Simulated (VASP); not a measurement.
Consider the following.

```
CELL_PARAMETERS angstrom
      0.00000     2.49000     2.49000
      2.49000     0.00000     2.49000
      2.49000     2.49000     0.00000
ATOMIC_POSITIONS crystal
  Gd 0.00000 0.00000 0.00000
  N  0.48494 0.51506 0.51506
```

The numbers are results of PBE GGA, VASP's PBE PAW potentials (set 64) (plane waves; VASP), not measurements. Settings: 600 eV cut-off, 12×12×12 Γ-centred mesh, first-order Methfessel-Paxton smearing of 0.10 eV, potentials Gd_3 N.

The 4f electrons are frozen in the core of the lanthanide potential, so 4f levels, which can set the real gap, and their magnetism are missing.

**Question.** Predict the energy per atom (σ→0), largest force, band gap (on the k-mesh) with the smallest direct gap where there is one.

**Answer.** 
| Property | Value |
|---|---|
| band gap (on the k-mesh) | none (metal, semimetal or under 0.01 eV) |
| energy per atom (σ→0) | -779.9 kJ/mol of atoms |
| largest force | 0.067 eV/Å |

Only differences to runs with the same potentials and settings are physical.

The compound is GdN in the rock salt structure. This cell was strained or had an atom moved on purpose.
